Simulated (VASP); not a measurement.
VASP 6.6.1 run: CdPbO3

INCAR

```
NBANDS = 30
ISMEAR = -1
LREAL = .FALSE.
LCHARG = .FALSE.
GGA = PS
LASPH = .TRUE.
ISIF = 2
IBRION = -1
PREC = Accurate
NSW = 0
NELM = 90
ENCUT = 300
LWAVE = .FALSE.
EDIFF = 1E-7
SIGMA = 0.02
```

KPOINTS

```
KPOINTS created by Atomic Simulation Environment
0
Gamma
6 6 6
0 0 0
```

POSCAR

```
Cd Pb O
 1.0000000000000000
     4.1717965057622699    0.0000000000000000    0.0000000000000000
     0.0000000000000000    4.1717965057622699    0.0000000000000000
     0.0000000000000000    0.0000000000000000    4.1717965057622699
 Cd  Pb  O
   1   1   3
Cartesian
  0.0000000000000000 -0.0000000000000000 -0.0000000000000000
  2.0858982528811350  2.0858982528811350  2.0858982528811350
  2.0858982528811350  2.0858982528811350  0.0000000000000000
  2.0858982528811350  0.0000000000000000  2.0858982528811350
  0.0000000000000000  2.0858982528811350  2.0858982528811350
```

The recommended PBE PAW datasets give the neutral cell 44 valence electrons.

Command

```
mpirun -np 1 vasp_std
```

**Question.** Predict the outcome of this run.

**Answer.** It converged. Results: gap between bands v and c on the k mesh -1.27 eV (bands overlap: a metal); least direct gap on the k mesh 0.00 eV; pressure -31.6 GPa. Band v is the last that the valence electrons fill when counted band by band, and c is the next.

OSZICAR

```
N       E                     dE             d eps       ncg     rms          rms(c)
DAV:   1     0.358202659671E+03    0.35820E+03   -0.17202E+04  1232   0.113E+03
DAV:   2     0.394029059103E+01   -0.35426E+03   -0.33620E+03  1316   0.355E+02
DAV:   3    -0.276037327370E+02   -0.31544E+02   -0.31077E+02  1466   0.118E+02
DAV:   4    -0.283957619110E+02   -0.79203E+00   -0.79124E+00  1232   0.199E+01
DAV:   5    -0.284183883428E+02   -0.22626E-01   -0.22623E-01  1560   0.338E+00    0.113E+01
DAV:   6    -0.236170582662E+02    0.48013E+01   -0.10827E+01  1668   0.503E+01    0.613E+00
DAV:   7    -0.235388787149E+02    0.78180E-01   -0.16409E+00  1274   0.854E+00    0.354E+00
DAV:   8    -0.234241804367E+02    0.11470E+00   -0.49726E-01  1546   0.638E+00    0.981E-01
DAV:   9    -0.234012882531E+02    0.22892E-01   -0.68826E-02  1738   0.294E+00    0.229E-01
DAV:  10    -0.234020221440E+02   -0.73389E-03   -0.11611E-02  1312   0.869E-01    0.172E-01
DAV:  11    -0.234020252352E+02   -0.30912E-05   -0.48251E-04  1352   0.177E-01    0.791E-02
DAV:  12    -0.234019747875E+02    0.50448E-04   -0.41288E-04  1618   0.214E-01    0.166E-02
DAV:  13    -0.234019724467E+02    0.23408E-05   -0.32337E-05  1300   0.411E-02    0.521E-03
DAV:  14    -0.234019723707E+02    0.76061E-07   -0.13841E-06  1402   0.736E-03    0.314E-03
DAV:  15    -0.234019720678E+02    0.30292E-06   -0.85373E-07  1272   0.728E-03    0.105E-03
DAV:  16    -0.234019720291E+02    0.38684E-07   -0.71548E-08   684   0.191E-03
   1 F= -.23401972E+02 E0= -.23401517E+02  d E =-.910927E-03
```

Standard output (part)

```
POSCAR found type information on POSCAR CdPbO
 POSCAR found :  3 types and       5 ions
 LDA part: xc-table for (Slater+PW92), standard interpolation
 POSCAR, INCAR and KPOINTS ok, starting setup
 WAVECAR not read
 entering main loop
```

These settings aren't sound, so the numbers aren't properties of the crystal.

On sound settings PBEsol gives a gap of -1.17 eV on its mesh and a pressure of 0.6 GPa for the intended cell.

The VASP run behind this (5 atoms in its input) needed 20 s (wall time) on one MPI rank of Intel Xeon Platinum 8488C. The host was shared, so the time is rough.
